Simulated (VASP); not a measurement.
A run of VASP 6.6.1 is set up as follows.

The input INCAR:

```
SYSTEM = GaSi2P
ALGO = Normal
EDIFF = 1E-6
ENCUT = 520
GGA = PE
ISIF = 2
ISMEAR = 0
KPAR = 8
LASPH = .True.
LCHARG = .True.
LREAL = .False.
LVHAR = .True.
LWAVE = .False.
NELM = 100
PREC = Accurate
SIGMA = 0.05
```

File KPOINTS:

```
k-points
0
Gamma
  6 4 2
  0 0 0
```

The input POSCAR:

```
GaSi2P                                  
1.0
    3.8520799298      0.0000000000      0.0000000000
    0.0000000000      5.4476636800      0.0000000000
    0.0000000000      0.0000000000     15.5749052046
  Ga              P               Si            
     4     4     8
Direct
     0.0000000000000000    0.9935935281639491    0.9967362036109628
     0.5000000000000000    0.4786021222670986    0.1240827333862766
     0.0000000000000000    0.9785840688981085    0.2517364854075959
     0.5000000000000000    0.4936004020774528    0.3790747549337753
     0.0000000000000000    0.2266641408060506    0.1261765246244670
     0.5000000000000000    0.7345825903563254    0.9990330620899379
     0.0000000000000000    0.2346082358192562    0.3767670146110653
     0.5000000000000000    0.7266812002498179    0.2496421564125370
     0.0000000000000000    0.0124413022176477    0.5014156677876943
     0.5000000000000000    0.5201977048429541    0.6277088778899966
     0.0000000000000000    0.2703428108786631    0.6238938615897673
     0.5000000000000000    0.7635526411320389    0.5024291259177912
     0.0000000000000000    0.0202029417535310    0.7480712134985238
     0.5000000000000000    0.5124530928097387    0.8743804880605385
     0.0000000000000000    0.2635647664124017    0.8733584125187424
     0.5000000000000000    0.7703284513149653    0.7518923840603280
```

Potentials or basis: VASP PAW PBE potentials, release 64 (Ga_d, P, Si).

The run is started by

```bash
$ cat potpaw_PBE.64/Ga_d/POTCAR potpaw_PBE.64/P/POTCAR potpaw_PBE.64/Si/POTCAR > POTCAR
$ mpirun -np 8 vasp_std > vasp.out
```

Q: Predict the pressure.

A: 0.9 GPa.

Q: What does it give for the largest force?

A: 0.015 eV/Å.

Q: Predict the band gap on the k mesh.

A: 0.90 eV, indirect (least direct gap 0.93 eV).

Stress tensor (GPa, compression positive):
```
 1.57  0.00  0.00
 0.00  1.19  0.00
 0.00  0.00 -0.05
```

Expect the measured gap to be larger: semilocal functionals such as PBE lack the derivative discontinuity.

The VASP run behind this (16 atoms in its input) took 2.6 min on 8 MPI ranks of Intel Xeon Platinum 8559C (Emerald Rapids). The host was shared with other jobs.
